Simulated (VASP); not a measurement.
Input for VASP

File KPOINTS:
```
Automatic mesh
0
Gamma
12 12 12
0 0 0
```

POSCAR:
```
Al
1
    0.0000000000     2.0249708141     2.0249947800
    2.0250404705     0.0000000000     2.0249933715
    2.0250121640     2.0250263966     0.0000000000
Al
1
Direct
  0.0000000000   0.0000000000   0.0000000000
```

### INCAR
```
SYSTEM = Al
PREC = Accurate
ENCUT = 400
EDIFF = 1E-6
NELM = 100
ALGO = Normal
LREAL = .FALSE.
LASPH = .TRUE.
ISMEAR = 1
SIGMA = 0.1
GGA = PE
LWAVE = .FALSE.
LCHARG = .FALSE.
ISIF = 2
```

POTCAR, in this order: Al (PBE.64 set). Program: vasp_std.

Question: One choice in this input is risky. Which, and does it do harm here?

Answer: The risk: the lattice vectors carry noise near SYMPREC. Here it hardly changes the results but makes the run dearer: VASP finds only 8 of the 48 symmetry operations, and so needs 280 irreducible k-points in place of 72. The run (PBE GGA, plane waves, VASP's PBE PAW potentials (set 64)) converges to nearly the same energy and pressure as with exact fcc lattice vectors.
### OSZICAR
```
       N       E                     dE             d eps       ncg     rms          rms(c)
DAV:   1    -0.208893584734E+01   -0.20889E+01   -0.75023E+02  3195   0.252E+02
DAV:   2    -0.376213866239E+01   -0.16732E+01   -0.15464E+01  3670   0.264E+01
DAV:   3    -0.377494353708E+01   -0.12805E-01   -0.12799E-01  3565   0.269E+00
DAV:   4    -0.377498245787E+01   -0.38921E-04   -0.38921E-04  3855   0.143E-01
DAV:   5    -0.377498266101E+01   -0.20314E-06   -0.20370E-06  3675   0.853E-03    0.129E+00
DAV:   6    -0.376239124356E+01    0.12591E-01   -0.15804E-03  3295   0.300E-01    0.752E-01
DAV:   7    -0.375311162336E+01    0.92796E-02   -0.48124E-03  3240   0.486E-01    0.145E-01
DAV:   8    -0.375310937936E+01    0.22440E-05   -0.24622E-05  3450   0.526E-02    0.736E-03
DAV:   9    -0.375310791122E+01    0.14681E-05   -0.10099E-06  3330   0.692E-03    0.116E-03
DAV:  10    -0.375310755707E+01    0.35415E-06   -0.52049E-09  1835   0.786E-04
   1 F= -.37531076E+01 E0= -.37533648E+01  d E =0.771734E-03
```

The compound is Al in the fcc structure. The cell was not relaxed at this level.
